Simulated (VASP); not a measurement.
Output of a VASP run:

**OSZICAR**
```
       N       E                     dE             d eps       ncg     rms          rms(c)
DAV:   1     0.159636071505E+03    0.15964E+03   -0.10961E+04  6344   0.174E+03
DAV:   2    -0.158420961530E+02   -0.17548E+03   -0.16996E+03  6782   0.454E+02
DAV:   3    -0.245035518333E+02   -0.86615E+01   -0.85226E+01  6951   0.102E+02
DAV:   4    -0.246423027042E+02   -0.13875E+00   -0.13856E+00  7207   0.121E+01
DAV:   5    -0.246440915583E+02   -0.17889E-02   -0.17885E-02  7073   0.122E+00    0.301E+01
DAV:   6    -0.204393318786E+02    0.42048E+01   -0.32531E+01  8207   0.740E+01    0.984E+00
DAV:   7    -0.194445893952E+02    0.99474E+00   -0.86008E+00  7453   0.375E+01    0.981E+00
DAV:   8    -0.193121290190E+02    0.13246E+00   -0.80569E-01  6761   0.136E+01    0.125E+00
DAV:   9    -0.192953093816E+02    0.16820E-01   -0.50905E-02  6720   0.344E+00    0.356E-01
DAV:  10    -0.192942473049E+02    0.10621E-02   -0.47155E-03  6957   0.899E-01    0.339E-01
DAV:  11    -0.192939233671E+02    0.32394E-03   -0.24446E-03  6434   0.677E-01    0.157E-01
DAV:  12    -0.192938762164E+02    0.47151E-04   -0.22331E-04  6409   0.216E-01    0.233E-02
DAV:  13    -0.192938784327E+02   -0.22163E-05   -0.79917E-06  7139   0.302E-02    0.109E-02
DAV:  14    -0.192938779792E+02    0.45349E-06   -0.12593E-06  6459   0.134E-02    0.118E-03
DAV:  15    -0.192938779919E+02   -0.12682E-07   -0.18790E-08  3177   0.181E-03
   1 F= -.19293878E+02 E0= -.19293820E+02  d E =-.175115E-03
```

### OUTCAR
```
------------------------ aborting loop because EDIFF is reached ----------------------------------------
  FORCE on cell =-STRESS in cart. coord.  units (eV):
  Direction    XX          YY          ZZ          XY          YZ          ZX
  --------------------------------------------------------------------------------------
  Total       -0.0210740      0.1223161     -0.0210740      0.0000000      0.0000000      0.0000000
  in kB       -1.9310680     11.2081713     -1.9310680      0.0000000      0.0000000      0.0000000
  external PRESSURE =       2.4486784 kB  Pullay stress =       0.0000000 kB
  volume of cell :       17.48
      direct lattice vectors                 reciprocal lattice vectors
     0.000000000  2.060044178  2.060044178    -0.242713241  0.242713241  0.242713241
     2.060044178  0.000000000  2.060044178     0.242713241 -0.242713241  0.242713241
     2.060044178  2.060044178  0.000000000     0.242713241  0.242713241 -0.242713241
 POSITION                                       TOTAL-FORCE (eV/Angst)
 -----------------------------------------------------------------------------------
      2.06004      4.07009      2.06004         0.000000      0.257704      0.000000
      2.06004      2.06004      2.06004         0.000000     -0.257704      0.000000
 -----------------------------------------------------------------------------------
    total drift:                               -0.000000     -0.000066     -0.000000
  FREE ENERGIE OF THE ION-ELECTRON SYSTEM (eV)
  ---------------------------------------------------
  free  energy   TOTEN  =       -19.2938779919 eV

  energy  without entropy=      -19.2937028772  energy(sigma->0) =      -19.29381962
```
(Selected blocks of OUTCAR.)

**POSCAR**
```
VN
1
    0.0000000000     2.0600441782     2.0600441782
    2.0600441782    -0.0000000000     2.0600441782
    2.0600441782     2.0600441782    -0.0000000000
V N
1 1
Direct
 -0.0121356621   0.0121356621  -0.0121356621
  0.5000000000   0.5000000000   0.5000000000
```

Write an INCAR and KPOINTS that could have produced this output.

This is not unique; one that fits is the input of the run itself, PBE GGA, plane waves, VASP's PBE PAW potentials (set 64).

File KPOINTS:
```
K-points
0
G
 14 14 14
0 0 0
```

### INCAR
```
ALGO  =  Normal
EDIFF  =  1E-7
ENCUT  =  600
GGA  =  PE
ISIF  =  2
ISMEAR  =  1
LASPH  =  .True.
LCHARG  =  .False.
LMAXMIX  =  4
LREAL  =  .False.
LWAVE  =  .False.
NELM  =  100
PREC  =  Accurate
SIGMA  =  0.1
SYSTEM  =  VN
```

POTCAR, in this order: V_sv N (PBE.64 set). Program: vasp_std.

The compound is VN in the rock salt structure, which distorts at low temperature. This cell was strained or had an atom moved on purpose. The run is not spin-polarised, so no magnetic state was tried. VASP warned that the highest band is occupied, so more bands are needed.
